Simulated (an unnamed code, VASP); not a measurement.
Two plane-wave programs on Ni

```xyz
1
Lattice="8.5000 0.0000 0.0000 0.0000 8.5000 0.0000 0.0000 0.0000 8.5000" Properties=species:S:1:pos:R:3 pbc="T T T"
Ni    0.0000    0.0000    0.0000
```

Alike in both runs: task single point; functional PBE; k mesh 1 × 1 × 1; collinear spin.

|  | VASP | unnamed code |
| --- | --- | --- |
| version | VASP 6.6.1 | unnamed-code development build |
| potentials or method | VASP PAW PBE potentials, release 64 (Ni) | scalar-relativistic |
| plane-wave cutoff (eV) | 520 | 1400 |
| occupations | fermi-dirac, width 0.1 eV | fermi-dirac |

```tsv
	VASP	unnamed code	unnamed code less VASP
net moment per atom (μB)	2.00	2.00	0.000
size of the moment on the site where the two differ most (μB)	1.37	1.99	+0.617
```

Site moments also hang on the region over which each program counts them. The unnamed code's warnings: open shared shell at semilocal close, reached outside group, stability check not made.
